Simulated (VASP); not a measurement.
Data:

```
CELL_PARAMETERS angstrom
     -0.06212     3.10612     3.10612
      3.04400     0.00000     3.04400
      3.10612     3.10612    -0.06212
ATOMIC_POSITIONS crystal
  Ga 0.00000 0.00000 0.00000
  Sb 0.25000 0.25000 0.25000
```

Method: PBE GGA, VASP's PBE PAW potentials (set 64) (plane waves; VASP). Settings: 480 eV cut-off, 10×10×10 Γ-centred mesh, first-order Methfessel-Paxton smearing of 0.10 eV, potentials Ga_d Sb.

### Question
Give the stress tensor in GPa (positive for a compressed cell).

### Answer

```
0.22  0.00  2.03
0.00  0.17  0.00
2.03  0.00  0.22
```
The pressure is its mean diagonal, 0.20 GPa.

The compound is GaSb in the zinc blende structure. This cell was strained or had an atom moved on purpose.
